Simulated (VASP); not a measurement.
Computed with PBE GGA, VASP's PBE PAW potentials (set 64) (plane waves; VASP).

Input for VASP

KPOINTS:
```
K-points
0
G
 14 14 14
```

**INCAR**
```
SYSTEM = Mo
PREC = Accurate; ENCUT = 400; LREAL = F
LASPH = T
EDIFF = 1E-8; NELM = 100; ALGO = Normal
LMAXMIX = 4
ISMEAR = 1; SIGMA = 0.1
GGA = PE
IBRION = 1; NSW = 30; ISIF = 2
EDIFFG = -0.001
LWAVE = F; LCHARG = F
```

### POSCAR
```
Mo
1
   -1.5904652611     1.5904652611     1.5904652611
    1.5904652611    -1.5904652611     1.5904652611
    1.5904652611     1.5904652611    -1.5904652611
Mo
1
Direct
  0.0000000000   0.0000000000   0.0000000000
```

POTCAR, in this order: Mo_sv (PBE.64 set). Program: vasp_std.

What VASP printed:

File OUTCAR:
```
 ion  position               nearest neighbor table
   1  0.000  0.000  0.000-
  LATTYP: Found a body centered cubic cell.
 ALAT       =     3.1809305222
 Subroutine PRICEL returns:
 Original cell was already a primitive cell.
 Subroutine GETGRP returns: Found 48 space group operations
The static configuration has the point symmetry O_h .
The dynamic configuration has the point symmetry O_h .
 Subroutine INISYM returns: Found 48 space group operations
 Subroutine IBZKPT returns following result:
 Found    104 irreducible k-points:

 Following reciprocal coordinates:
            Coordinates               Weight
  0.000000  0.000000  0.000000      1.000000
  0.071429  0.000000  0.000000     12.000000
  0.142857  0.000000  0.000000     12.000000
  0.214286  0.000000  0.000000     12.000000
  0.285714  0.000000  0.000000     12.000000
  0.357143  0.000000  0.000000     12.000000
  0.428571  0.000000  0.000000     12.000000
  0.500000  0.000000  0.000000      6.000000
  0.071429  0.071429  0.000000     24.000000
  0.142857  0.071429  0.000000     48.000000
  0.214286  0.071429  0.000000     48.000000
  0.285714  0.071429  0.000000     48.000000
  0.357143  0.071429  0.000000     48.000000
  0.428571  0.071429  0.000000     48.000000
  0.142857  0.142857  0.000000     24.000000
  0.214286  0.142857  0.000000     48.000000
  0.285714  0.142857  0.000000     48.000000
  0.357143  0.142857  0.000000     48.000000
  0.428571  0.142857  0.000000     24.000000
  0.214286  0.214286  0.000000     24.000000
  0.285714  0.214286  0.000000     48.000000
  0.357143  0.214286  0.000000     48.000000
  0.285714  0.285714  0.000000     24.000000
  0.357143  0.285714  0.000000     24.000000
  0.071429  0.071429  0.071429      8.000000
...
```

File OSZICAR:
```
       N       E                     dE             d eps       ncg     rms          rms(c)
DAV:   1     0.717472225786E+02    0.71747E+02   -0.73445E+03  2315   0.108E+03
DAV:   2    -0.105998693369E+02   -0.82347E+02   -0.79690E+02  2486   0.301E+02
DAV:   3    -0.116036091985E+02   -0.10037E+01   -0.99735E+00  2665   0.328E+01
DAV:   4    -0.116065422835E+02   -0.29331E-02   -0.29202E-02  2495   0.196E+00
DAV:   5    -0.116065552080E+02   -0.12924E-04   -0.12924E-04  2656   0.131E-01    0.137E+01
DAV:   6    -0.110056802894E+02    0.60087E+00   -0.10880E+00  2462   0.125E+01    0.356E+00
DAV:   7    -0.109216197200E+02    0.84061E-01   -0.22366E-01  2677   0.527E+00    0.104E+00
DAV:   8    -0.109172742083E+02    0.43455E-02   -0.42238E-03  2372   0.910E-01    0.205E-01
DAV:   9    -0.109173271076E+02   -0.52899E-04   -0.12696E-04  2727   0.151E-01    0.773E-02
DAV:  10    -0.109173367984E+02   -0.96908E-05   -0.11223E-05  2438   0.423E-02    0.914E-03
DAV:  11    -0.109173370306E+02   -0.23218E-06   -0.49141E-07  2699   0.750E-03    0.146E-03
DAV:  12    -0.109173368956E+02    0.13503E-06   -0.14648E-08  2048   0.144E-03    0.100E-04
DAV:  13    -0.109173369142E+02   -0.18626E-07   -0.53629E-10  1363   0.295E-04    0.189E-05
DAV:  14    -0.109173369191E+02   -0.49090E-08   -0.36065E-11  1282   0.781E-05
   1 F= -.10917337E+02 E0= -.10917131E+02  d E =-.109173E+02
```

**OUTCAR**
```
------------------------ aborting loop because EDIFF is reached ----------------------------------------
  FORCE on cell =-STRESS in cart. coord.  units (eV):
  Direction    XX          YY          ZZ          XY          YZ          ZX
  --------------------------------------------------------------------------------------
  Total       -0.4614805     -0.4614805     -0.4614805      0.0000000      0.0000000     -0.0000000
  in kB      -45.9442748    -45.9442748    -45.9442748      0.0000000      0.0000000     -0.0000000
  external PRESSURE =     -45.9442748 kB  Pullay stress =       0.0000000 kB
  volume of cell :       16.09
      direct lattice vectors                 reciprocal lattice vectors
    -1.590465261  1.590465261  1.590465261     0.000000000  0.314373418  0.314373418
     1.590465261 -1.590465261  1.590465261     0.314373418  0.000000000  0.314373418
     1.590465261  1.590465261 -1.590465261     0.314373418  0.314373418  0.000000000
 POSITION                                       TOTAL-FORCE (eV/Angst)
 -----------------------------------------------------------------------------------
      0.00000      0.00000      0.00000         0.000000     -0.000000      0.000000
 -----------------------------------------------------------------------------------
    total drift:                                0.000000     -0.000000      0.000000
  FREE ENERGIE OF THE ION-ELECTRON SYSTEM (eV)
  ---------------------------------------------------
  free  energy   TOTEN  =       -10.9173369191 eV

  energy  without entropy=      -10.9167177564  energy(sigma->0) =      -10.91713053

 reached required accuracy - stopping structural energy minimisation
```
(Selected blocks of OUTCAR.)

OUTCAR:
```
 val. band max:       12.1558133826   @ k =  -0.2857   0.3571   0.1429

 cond. band min:      12.1813393660   @ k =  -0.3571   0.3571   0.2857


 Fermi energy:        12.1805623755

 k-point     1 :       0.0000    0.0000    0.0000
  band No.  band energies     occupation
      1     -49.1647      2.00000
      2     -22.4976      2.00000
      3     -22.4976      2.00000
      4     -22.4976      2.00000
      5       4.9934      2.00000
      6      10.8098      2.00000
      7      10.8098      2.00000
      8      10.8098      2.00000
      9      13.7293     -0.00000
     10      13.7293     -0.00000
     11      26.9187      0.00000

 k-point     2 :       0.0714    0.0000    0.0000
  band No.  band energies     occupation
      1     -49.1533      2.00000
      2     -22.5643      2.00000
      3     -22.5184      2.00000
      4     -22.4980      2.00000
      5       5.2113      2.00000
      6      10.6890      2.00000
      7      10.7893      2.00000
      8      11.0131      2.00000
      9      13.5572     -0.00000
     10      13.7332     -0.00000
     11      27.0752      0.00000

 k-point     3 :       0.1429    0.0000    0.0000
  band No.  band energies     occupation
      1     -49.1212      2.00000
      2     -22.7495      2.00000
      3     -22.5761      2.00000
      4     -22.4986      2.00000
      5       5.8125      2.00000
      6      10.3687      2.00000
      7      10.6901      2.00000
      8      11.6096      2.00000
      9      13.2510     -0.00000
     10      13.7576     -0.00000
     11      27.3628      0.00000

 k-point     4 :       0.2143    0.0000    0.0000
  band No.  band energies     occupation
      1     -49.0745      2.00000
      2     -23.0118      2.00000
      3     -22.6588      2.00000
      4     -22.5001      2.00000
      5       6.6010      2.00000
      6       9.9450      2.00000
      7      10.5578      2.00000
      8      12.5540     -0.00000
      9      13.1564     -0.00000
...
```

The compound is Mo in the bcc structure. This cell is one point of a volume scan, at 1.02 of the reference volume. The start is the result of an earlier pass.
